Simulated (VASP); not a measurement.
A 71-atom supercell of ZnO (wurtzite) holds O vacancy in charge state +2. It is relaxed twice, with the total moment held at 0 and at 2 μB. The numbers are results of PBE GGA, VASP's PBE PAW potentials (set 64) (plane waves; VASP), not measurements. Numerical set-up: PREC = Normal, LREAL = Auto, ISYM = 0, NELECT = 640.0, EDIFF = 1E-5, 400 eV cut-off, 1×1×1 Γ-centred mesh, Gaussian smearing of 0.050 eV, potentials Zn O.

The cell is charged, with a uniform compensating background. The supercell is sampled at Γ alone, which is coarse: total energies, pressure and levels can be off, energies of defects by several tenths of an eV.

### Question
Which spin state lies lower, and by how much?

### Answer
The state with 0 μB lies lower, by 0.52 eV.

The cell is a supercell with a defect, built from ZnO (wurtzite).
